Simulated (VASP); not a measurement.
VASP input:

**KPOINTS**
```
Automatic mesh
0
Gamma
7 7 7
0 0 0
```

### POSCAR
```
WN
1
    0.0000000000     2.0650000000     2.0650000000
    2.0650000000     0.0000000000     2.0650000000
    2.0650000000     2.0650000000     0.0000000000
N W
1 1
Direct
  0.5000000000   0.5000000000   0.5000000000
  0.0000000000   0.0000000000   0.0000000000
```

INCAR:
```
# general
SYSTEM  = WN
PREC    = Accurate
ENCUT   = 400
LREAL   = F
LASPH   = T

# electronic loop
EDIFF   = 1E-6
NELM    = 100
ALGO    = Normal
LMAXMIX = 6

# smearing
ISMEAR  = -1
SIGMA   = 0.136

# ions
ISIF    = 2

# output
LWAVE   = F
LCHARG  = F
```

POTCAR, in this order: N W_sv (LDA.64 set). Program: vasp_std.

Q: Translate this LDA calculation to the unnamed code.

A: One equivalent input (not run):
Unnamed-code input:
```yaml
crystal:
  lattice:
    - [0.0000000, 2.0650000, 2.0650000]
    - [2.0650000, 0.0000000, 2.0650000]
    - [2.0650000, 2.0650000, 0.0000000]
  atoms:
    - { symbol: N, position: [0.5000000, 0.5000000, 0.5000000] }
    - { symbol: W, position: [0.0000000, 0.0000000, 0.0000000] }
kpoints:
  mp_grid: { grid: [7, 7, 7] }
hamiltonian:
  xc: lda
  pseudopotentials: { kind: paw }
scf:
  occupations: { method: fermi_dirac, width: 0.136 }
  max_iter: 100
output: { forces: true, stress: true, eigenvalues: true }
```
Limits of the translation: each code has its own PAW files, so the cut-off isn't converted (ENCUT is set for VASP's; basis.ecutwfc is left out, and the unnamed code then takes the one that its files recommend); the unnamed code stops its SCF on the density residual and VASP on the energy change (EDIFF); the unnamed code's lda is the Perdew-Wang form, while the LDA potentials of VASP carry Perdew-Zunger's.

The structure comes from a measured WN entry (Fm-3m) of the Crystallography Open Database, whose conditions weren't checked. The cell was not relaxed at this level. The k-mesh is coarse (spacing up to 0.38 per Å, 2π included), so the numbers may not be converged in it.
